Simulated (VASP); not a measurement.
# BBrCl₂: constrained RPA: how the levels kept from screening move one pair's Coulomb integrals

BBrCl₂, molecule in box, 4 atoms in the cell. PBE, constrained RPA for the effective Coulomb interaction; PAW potentials Cl_GW, B_GW, Br_GW (PBE set).

Room added around the molecule (Å): 8; Target states: HOMO and LUMO; Empty bands asked for: 329; Cutoff of the response function (eV): 80.

## Input

INCAR.step1:
```
SYSTEM = BBrCl2
ENCUT = 420
PREC = Accurate
ISMEAR = -1
SIGMA = 0.02
LASPH = .True.
EDIFF = 1E-7
GGA = PE
ALGO = Normal
NELM = 150
LWAVE = .True.
LCHARG = .False.
```

INCAR.step2, as INCAR.step1 but for:
```
- NELM = 150
+ NELM = 40
+ NELMIN = 12
+ NBANDS = 341
+ LOPTICS = .True.
```

INCAR.step3:
```
SYSTEM = BBrCl2
ENCUT = 420
PREC = Accurate
ISMEAR = -1
SIGMA = 0.02
LASPH = .True.
GGA = PE
ALGO = CRPA
NBANDS = 344
ENCUTGW = 80
PRECFOCK = Fast
LOCALIZED_BASIS = BLOCH
LWAVE = .False.
LCHARG = .False.
NTARGET_STATES = 12 13
```

INCAR.step4, as INCAR.step3 but for:
```
+ NCRPA_BANDS = 12 13
```

INCAR.step5 to INCAR.step6 change the same tag again: NCRPA_BANDS = 11 12 13 14, 10 11 12 13 14 15.

KPOINTS:
```
k-points
0
Gamma
  1 1 1
```

POSCAR:
```
BBrCl2
1.0
    9.5900000000      0.0000000000      0.0000000000
    0.0000000000     10.6700000000      0.0000000000
    0.0000000000      0.0000000000     10.7000000000
Cl B Br
2 1 1
Direct
    0.5829092800      0.5946626000      0.6260934600
    0.5685401400      0.3748687900      0.4507289700
    0.5260896700      0.5286738500      0.4869626100
    0.4170907200      0.6251312100      0.3739065400
```

Commands (each step's output is kept before the next begins):
```
cat potpaw_PBE.64/Cl_GW/POTCAR potpaw_PBE.64/B_GW/POTCAR potpaw_PBE.64/Br_GW/POTCAR > POTCAR
cp INCAR.step1 INCAR
mpirun -np 4 vasp_std > vasp.out
cp INCAR.step2 INCAR
mpirun -np 4 vasp_std > vasp.out
cp INCAR.step3 INCAR
mpirun -np 4 vasp_std > vasp.out
rm WFULL*.tmp
cp INCAR.step4 INCAR
mpirun -np 4 vasp_std > vasp.out
rm WFULL*.tmp
cp INCAR.step5 INCAR
mpirun -np 4 vasp_std > vasp.out
rm WFULL*.tmp
cp INCAR.step6 INCAR
mpirun -np 4 vasp_std > vasp.out
```

## Result

- Smallest screened Coulomb mean in the table (eV): 6.41
- Largest (eV): 6.44

The same integrals with different levels kept from screening:

| Transitions left out of the screening | Number of target states | Screened Coulomb mean (eV) | Screened exchange between states (eV) | Bare exchange between states (eV) |
|---|---|---|---|---|
| nothing | 2 | 6.41 | 0.07 | 0.09 |
| HOMO and LUMO (bands 12 to 13) | 2 | 6.41 | 0.07 | 0.09 |
| HOMO-1 to LUMO+1 (bands 11 to 14) | 2 | 6.44 | 0.07 | 0.09 |
| HOMO-2 to LUMO+2 (bands 10 to 15) | 2 | 6.44 | 0.07 | 0.09 |

Target levels:

| Band | Energy (eV) | Occupation |
|---|---|---|
| 12 | -6.73 | 1.00 |
| 13 | -2.18 | 0.00 |

VASP 6.6.1 took 151 s on 4 cores (Intel Xeon Platinum 8559C (Emerald Rapids)), a shared host.
